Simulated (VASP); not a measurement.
# LiGeN (R3m) in VASP: band structure with PBE

Aim: the band structure of LiGeN with PBE.

Everything below comes from runs of VASP 6.6.1. Logs are shortened: lines on timing, memory, paths and dates and some standing lists are left out, and cuts for length are marked.

### 1 The crystal as given

Symmetry: R3m, No. 160, trigonal system. The conventional cell has a = 3.008 Å, b = 3.008 Å, c = 14.467 Å, α = 90.00°, β = 90.00°, γ = 120.00°. Li (site symmetry 3m) has 3 N at 2.17 Å as nearest neighbours. Ge (site symmetry 3m) has 3 N at 2.01 Å as nearest neighbours. N (site symmetry 3m) is surrounded by 3 Ge at 2.01 Å and 3 Li at 2.17 Å.

The cell was built by a generator and needn't be a form met in nature.

### 2 Band structure, PBE

The input, POSCAR:

```
LiGeN
1.0
    1.5038830000      0.8682670000      4.8224500000
   -1.5038830000      0.8682670000      4.8224500000
    0.0000000000     -1.7365340000      4.8224500000
Li Ge N
1 1 1
Direct
    0.9968740000      0.9968740000      0.9968740000
    0.4893340000      0.4893340000      0.4893340000
    0.7530020000      0.7530020000      0.7530020000
```

The input, INCAR.step1:

```
SYSTEM = LiGeN
ALGO     = Fast           ! electronic algorithm
EDIFF    = 1E-6           ! SCF threshold, eV
ENCUT    = 520            ! plane-wave cutoff, eV
GGA      = PE             ! functional
ISIF     = 2              ! what is computed and relaxed
ISMEAR   = 0              ! smearing method
KPAR     = 2            
LASPH    = .True.         ! aspherical terms in the spheres
LCHARG   = .True.         ! write CHGCAR
LREAL    = .False.        ! projectors in reciprocal space
LWAVE    = .False.        ! write WAVECAR
NELM     = 80             ! most SCF steps
PREC     = Accurate       ! precision mode
SIGMA    = 0.03           ! smearing width, eV
```

The input, KPOINTS.step1:

```
k-points
0
Gamma
  10 10 10
  0 0 0
```

The input, INCAR.step2:

```
SYSTEM = LiGeN
ALGO     = Fast           ! electronic algorithm
EDIFF    = 1E-6           ! SCF threshold, eV
ENCUT    = 520            ! plane-wave cutoff, eV
GGA      = PE             ! functional
ICHARG   = 11             ! starting density
ISIF     = 2              ! what is computed and relaxed
ISMEAR   = 0              ! smearing method
KPAR     = 2            
LASPH    = .True.         ! aspherical terms in the spheres
LCHARG   = .False.        ! write CHGCAR
LREAL    = .False.        ! projectors in reciprocal space
LWAVE    = .False.        ! write WAVECAR
NELM     = 80             ! most SCF steps
PREC     = Accurate       ! precision mode
SIGMA    = 0.05           ! smearing width, eV
```

The input, KPOINTS.step2:

```
path GLB1,BZGX,QFP1Z,LP
10
line-mode
reciprocal
 0.0000000000  0.0000000000  0.0000000000  G
 0.5000000000  0.0000000000  0.0000000000  L

 0.5000000000  0.0000000000  0.0000000000  L
 0.5000000000  0.1882779185 -0.1882779185  B1

 0.8117220815  0.5000000000  0.1882779185  B
 0.5000000000  0.5000000000  0.5000000000  Z

 0.5000000000  0.5000000000  0.5000000000  Z
 0.0000000000  0.0000000000  0.0000000000  G

 0.0000000000  0.0000000000  0.0000000000  G
 0.3441389592  0.0000000000 -0.3441389592  X

 0.6558610408  0.3441389592  0.0000000000  Q
 0.5000000000  0.5000000000  0.0000000000  F

 0.5000000000  0.5000000000  0.0000000000  F
 0.6558610408  0.6558610408  0.1882779185  P1

 0.6558610408  0.6558610408  0.1882779185  P1
 0.5000000000  0.5000000000  0.5000000000  Z

 0.5000000000  0.0000000000  0.0000000000  L
 0.8117220815  0.3441389592  0.3441389592  P
```

Potentials or basis: VASP PAW PBE potentials, release 64 (Li_sv, Ge_d, N).

The run is started by

```
cat potpaw_PBE.64/Li_sv/POTCAR potpaw_PBE.64/Ge_d/POTCAR potpaw_PBE.64/N/POTCAR > POTCAR
cp INCAR.step1 INCAR
cp KPOINTS.step1 KPOINTS
mpirun -np 2 vasp_std > vasp.out
cp INCAR.step2 INCAR
cp KPOINTS.step2 KPOINTS
mpirun -np 2 vasp_std > vasp.out
```

OUTCAR:

```text
SYSTEM = LiGeN
   EDIFF = 1E-6
   ENCUT = 520
   GGA = PE
   ICHARG = 11
   ISIF = 2
   ISMEAR = 0
   LASPH = .True.
   LREAL = .False.
   NELM = 80
   PREC = Accurate

 ion  position               nearest neighbor table
   1  0.997  0.997  0.997-   3 2.17   3 2.17   3 2.17
   2  0.489  0.489  0.489-   3 2.01   3 2.01   3 2.01
   3  0.753  0.753  0.753-   2 2.01   2 2.01   2 2.01   1 2.17   1 2.17   1 2.17

  LATTYP: Found a trigonal (rhomboedric) cell.
 ALAT       =     5.1255805197
 COS(alpha) =     0.8278242534

  Lattice vectors:

 A1 = (   1.5038830000,   0.8682670000,   4.8224500000)
 A2 = (  -1.5038830000,   0.8682670000,   4.8224500000)
 A3 = (   0.0000000000,  -1.7365340000,   4.8224500000)

Analysis of symmetry for initial positions (statically):
=====================================================================
 Subroutine PRICEL returns:
 Original cell was already a primitive cell.

 Routine SETGRP: Setting up the symmetry group for a
 trigonal (rhombohedral) supercell.

 Subroutine GETGRP returns: Found  6 space group operations
 (whereof  6 operations were pure point group operations)
 out of a pool of 12 trial point group operations.

The static configuration has the point symmetry C_3v.

Analysis of symmetry for dynamics (positions and initial velocities):
=====================================================================
 Subroutine PRICEL returns:
 Original cell was already a primitive cell.

 Routine SETGRP: Setting up the symmetry group for a
 trigonal (rhombohedral) supercell.

 Subroutine GETGRP returns: Found  6 space group operations
 (whereof  6 operations were pure point group operations)
 out of a pool of 12 trial point group operations.

The dynamic configuration has the point symmetry C_3v.

 Subroutine INISYM returns: Found  6 space group operations
 (whereof  6 operations are pure point group operations),
 and found     1 'primitive' translations

----------------------------------------------------------------------------------------

                                     Primitive cell

  volume of cell :      37.7821

  direct lattice vectors                    reciprocal lattice vectors
     1.503883000  0.868267000  4.822450000     0.332472672  0.191953243  0.069121159
    -1.503883000  0.868267000  4.822450000    -0.332472672  0.191953243  0.069121159
     0.000000000 -1.736534000  4.822450000     0.000000000 -0.383906487  0.069121159

  length of vectors
     5.125580520  5.125580520  5.125580390     0.390079300  0.390079300  0.390079383

  position of ions in fractional coordinates (direct lattice)
     0.996874000  0.996874000  0.996874000
     0.489334000  0.489334000  0.489334000
     0.753002000  0.753002000  0.753002000

  ion indices of the primitive-cell ions
   primitive index   ion index
                 1           1
                 2           2
                 3           3

----------------------------------------------------------------------------------------

 KPOINTS: path GLB1,BZGX,QFP1Z,LP

Interpolating k-points between supplied coordinates.

 Line segments in fractional coordinates (reciprocal lattice):
    0.000000  0.000000  0.000000  ...  0.500000  0.000000  0.000000
    0.500000  0.000000  0.000000  ...  0.500000  0.188278 -0.188278
    0.811722  0.500000  0.188278  ...  0.500000  0.500000  0.500000
    0.500000  0.500000  0.500000  ...  0.000000  0.000000  0.000000
    0.000000  0.000000  0.000000  ...  0.344139  0.000000 -0.344139
    0.655861  0.344139  0.000000  ...  0.500000  0.500000  0.000000
    0.500000  0.500000  0.000000  ...  0.655861  0.655861  0.188278
    0.655861  0.655861  0.188278  ...  0.500000  0.500000  0.500000
    0.500000  0.000000  0.000000  ...  0.811722  0.344139  0.344139

 Generated    10 points on each line segment, for a total of     90 k-points:

 Following reciprocal coordinates:
            Coordinates               Weight
  0.000000  0.000000  0.000000      0.011111
  0.055556  0.000000  0.000000      0.011111
  0.111111  0.000000  0.000000      0.011111
  0.166667  0.000000  0.000000      0.011111
  0.222222  0.000000  0.000000      0.011111
  0.277778  0.000000  0.000000      0.011111
[... 16 lines left out ...]
  0.742451  0.500000  0.257549      0.011111
  0.707815  0.500000  0.292185      0.011111
 [... further k-points ...]
   k-points           NKPTS =     90   k-points in BZ     NKDIM =     90   number of bands    NBANDS=     15
   number of dos      NEDOS =    301   number of ions     NIONS =      3
   total plane-waves  NPLWV =  64000
   dimension x,y,z NGX =    40 NGY =   40 NGZ =   40
   dimension x,y,z NGXF=    80 NGYF=   80 NGZF=   80
   ions per type =               1   1   1
   NGX,Y,Z   is equivalent  to a cutoff of  12.97, 12.97, 12.97 a.u.
   NGXF,Y,Z  is equivalent  to a cutoff of  25.95, 25.95, 25.95 a.u.
 SYSTEM =  LiGeN
   PREC   = accura    normal or accurate (medium, high low for compatibility)
   ISTART =      0    job   : 0-new  1-cont  2-samecut
   ICHARG =     11    charge: 1-file 2-atom 10-const
   ISPIN  =      1    spin polarized calculation?
   LNONCOLLINEAR =      F non collinear calculations
   LSORBIT =      F    spin-orbit coupling
   LASPH  =      T    aspherical Exc in radial PAW
   ENCUT  =  520.0 eV  38.22 Ry    6.18 a.u.   9.53  9.53  9.53*2*pi/ulx,y,z
   NELM   =     80;   NELMIN=  2; NELMDL=  0     # of ELM steps
   EDIFF  = 0.1E-05   stopping-criterion for ELM
   LREAL  =      F    real-space projection
   EDIFFG = 0.1E-04   stopping-criterion for IOM
   NSW    =      0    number of steps for IOM
   IBRION =     -1    ionic relax: 0-MD 1-quasi-New 2-CG
   NFREE  =      0    steps in history (QN), initial steepest desc. (CG)
   ISIF   =      2    stress and relaxation
   ISYM   =      2    0-nonsym 1-usesym 2-fastsym
   POTIM  = 0.5000    time-step for ionic-motion
   TEBEG  =    0.0;   TEEND  =   0.0 temperature during run
   PSTRESS=    0.0 pullay stress
   NELECT =      22.0000    total number of electrons
   NUPDOWN=      -1.0000    fix difference up-down
   EMIN   =  10.00;   EMAX   =-10.00  energy-range for DOS
   EFERMI =   0.00;   METHOD = LEGACY
   ISMEAR =     0;   SIGMA  =   0.05  broadening in eV -4-tet -1-fermi 0-gaus
   EFERMI_NEDOS =   21; number of points for ismear=-14 and -15
   IALGO  =     68    algorithm
   IMIX   =      4    mixing-type and parameters
     AMIX     =   0.40;   BMIX     =  1.00
     AMIX_MAG =   1.60;   BMIX_MAG =  1.00
  volume/ion in A,a.u.               =      12.59        84.99
  Fermi-wavevector in a.u.,A,eV,Ry     =   1.367058  2.583365 25.427216  1.868848
  Thomas-Fermi vector in A             =   2.493144
   LORBIT       =      0    0 simple, 1 ext, 2 COOP (PROOUT), +10 PAW based schemes
   GGA     = PE    functional components
   LHFCALC =     F    Hartree Fock is set to
   AEXX    =    0.0000 exact exchange contribution
   IVDW    =     0    specifies the selected vdW correction
   LEPSILON=     F    determine dielectric tensor
   LRPA    =     F    only Hartree local field effects (RPA)
 non-spin polarized calculation
 RMM-DIIS sequential band-by-band and
 Gauss-broadening in eV      SIGMA  =   0.05
  energy-cutoff  :      520.00
  volume of cell :       37.78
 maximum number of plane-waves:      1041
 NGX is ok and might be reduce to    40

 number of electron      21.9999998 magnetization

 Free energy of the ion-electron system (eV)
  ---------------------------------------------------
  ext. energy  EPLUGINS =         0.00000000
  ---------------------------------------------------
  free energy    TOTEN  =       -14.78003130 eV

  energy without entropy =      -14.78003130  energy(sigma->0) =      -14.78003130

 E-fermi :   4.7946     XC(G=0): -10.2816

 val. band max:        4.5467260068   @ k =   0.6732   0.5000   0.3268
 cond. band min:       6.0928269186   @ k =   0.5000   0.5000   0.0000
 fundamental gap:      1.5461009117
 Fermi energy:         4.7946054775

 k-point     1 :       0.0000    0.0000    0.0000
  band No.  band energies     occupation
      1     -40.8569      2.00000
      2     -19.4929      2.00000
      3     -19.4929      2.00000
      4     -19.3851      2.00000
      5     -19.3505      2.00000
      6     -19.3505      2.00000
      7     -11.9537      2.00000
      8      -2.5203      2.00000
      9       2.0546      2.00000
     10       3.4416      2.00000
     11       3.4416      2.00000
     12       7.9768      0.00000
     13      11.6220      0.00000
     14      12.7999      0.00000
     15      12.7999      0.00000

 k-point     2 :       0.0556    0.0000    0.0000
  band No.  band energies     occupation
      1     -40.8564      2.00000
      2     -19.4945      2.00000
      3     -19.4900      2.00000
      4     -19.3832      2.00000
      5     -19.3525      2.00000
      6     -19.3509      2.00000
      7     -11.9033      2.00000
      8      -2.4821      2.00000
      9       2.0858      2.00000
     10       3.1640      2.00000
     11       3.3835      2.00000
     12       8.1980      0.00000
     13      11.6050      0.00000
     14      12.4713      0.00000
     15      12.8261      0.00000
[... 365 lines left out ...]
      3     -19.4332      2.00000
      4     -19.4015      2.00000
      5     -19.3732      2.00000
      6     -19.3144      2.00000
      7      -9.6179      2.00000
      8      -3.0916      2.00000
      9      -0.0634      2.00000
     10       0.4624      2.00000
     11       4.3498      2.00000
     12       7.8151      0.00000
     13       9.4180      0.00000
     14      10.5673      0.00000
     15      12.3768      0.00000

 k-point    24 :       0.7078    0.5000    0.2922
  band No.  band energies     occupation
      1     -40.8433      2.00000
      2     -19.5257      2.00000
      3     -19.4364      2.00000
      4     -19.3996      2.00000
      5     -19.3679      2.00000
      6     -19.3217      2.00000
      7     -10.0845      2.00000
      8      -2.7340      2.00000
      9      -0.0773      2.00000
     10       0.8363      2.00000
     11       4.5064      2.00000
     12       8.3978      0.00000
     13       9.6293      0.00000
     14      10.2545      0.00000
     15      12.9701      0.00000

 [... further k-points ...]

------------------------ aborting loop because EDIFF is reached ----------------------------------------

  FORCE on cell =-STRESS in cart. coord.  units (eV):
  Direction    XX          YY          ZZ          XY          YZ          ZX
  --------------------------------------------------------------------------------------
  -------------------------------------------------------------------------------------
  Total        0.1187416      0.1187415      0.2558988      0.0000000      0.0000000      0.0000000
  in kB        5.0353203      5.0353173     10.8515667      0.0000000      0.0000000      0.0000000
  external PRESSURE =       6.9740681 kB  Pullay stress =       0.0000000 kB

 VOLUME and BASIS-vectors are now :
 -----------------------------------------------------------------------------
  energy-cutoff  :      520.00
  volume of cell :       37.78
      direct lattice vectors                 reciprocal lattice vectors
     1.503883000  0.868267000  4.822450000     0.332472672  0.191953243  0.069121159
    -1.503883000  0.868267000  4.822450000    -0.332472672  0.191953243  0.069121159
     0.000000000 -1.736534000  4.822450000     0.000000000 -0.383906487  0.069121159

 POSITION                                       TOTAL-FORCE (eV/Angst)
 -----------------------------------------------------------------------------------
      0.00000      0.00000     14.42213         0.000000      0.000000      0.028150
      0.00000      0.00000      7.07937         0.000000      0.000000      0.147593
      0.00000      0.00000     10.89394         0.000000     -0.000000     -0.175742
 -----------------------------------------------------------------------------------
    total drift:                               -0.000000      0.000003     -0.014919

  FREE ENERGIE OF THE ION-ELECTRON SYSTEM (eV)
  ---------------------------------------------------
  free  energy   TOTEN  =       -14.7800312995 eV

  energy  without entropy=      -14.7800312995  energy(sigma->0) =      -14.78003130
```

Wall time 5.3 min (2 MPI ranks of Intel Xeon Platinum 8488C (Sapphire Rapids), shared host); peak memory 0.28 GiB.

What came out:

| Quantity | Value |
| --- | --- |
| Band gap on the k mesh | 1.56 eV, indirect (least direct gap 2.39 eV) |
| Band gap along the path | 1.55 eV, indirect (least direct gap 2.38 eV) |

Levels at the corners of the path, in eV from the valence-band top:
```csv
point,band 8,band 9,band 10,band 11,band 12,band 13,band 14,band 15
Γ,-7.07,-2.49,-1.11,-1.11,3.43,7.08,8.25,8.25
L,-8.52,-3.78,-2.66,-1.22,2.05,4.80,5.21,7.40
L,-8.52,-3.78,-2.66,-1.22,2.05,4.80,5.21,7.40
B1,-7.94,-5.57,-3.33,-0.61,2.41,4.29,6.60,7.43
B,-7.94,-5.57,-3.33,-0.61,2.41,4.29,6.60,7.43
Z,-7.70,-1.12,-1.12,-0.44,2.36,6.66,8.38,8.38
Z,-7.70,-1.12,-1.12,-0.44,2.36,6.66,8.38,8.38
Γ,-7.07,-2.49,-1.11,-1.11,3.43,7.08,8.25,8.25
Γ,-7.07,-2.49,-1.11,-1.11,3.43,7.08,8.25,8.25
X,-7.94,-5.63,-3.25,-0.67,2.37,4.22,6.45,7.64
Q,-7.94,-5.63,-3.25,-0.67,2.37,4.22,6.45,7.64
F,-8.47,-4.15,-2.70,-1.04,1.55,5.53,7.71,8.17
F,-8.47,-4.15,-2.70,-1.04,1.55,5.53,7.71,8.17
P1,-8.43,-4.20,-2.68,-0.86,1.63,5.37,6.96,7.96
P1,-8.43,-4.20,-2.68,-0.86,1.63,5.37,6.96,7.96
Z,-7.70,-1.12,-1.12,-0.44,2.36,6.66,8.38,8.38
L,-8.52,-3.78,-2.66,-1.22,2.05,4.80,5.21,7.40
P,-8.43,-4.20,-2.68,-0.86,1.63,5.37,6.96,7.96
```

Caveat: the cutoff is under 1.25 times the usual one of these potentials, so pressure, stress and relaxed cells hold a basis-set (Pulay) error; the log is that of the step along the path at fixed density, whose energy, stress, charges and moments have no meaning. Expect the measured gap to be larger: semilocal functionals such as PBE lack the derivative discontinuity.
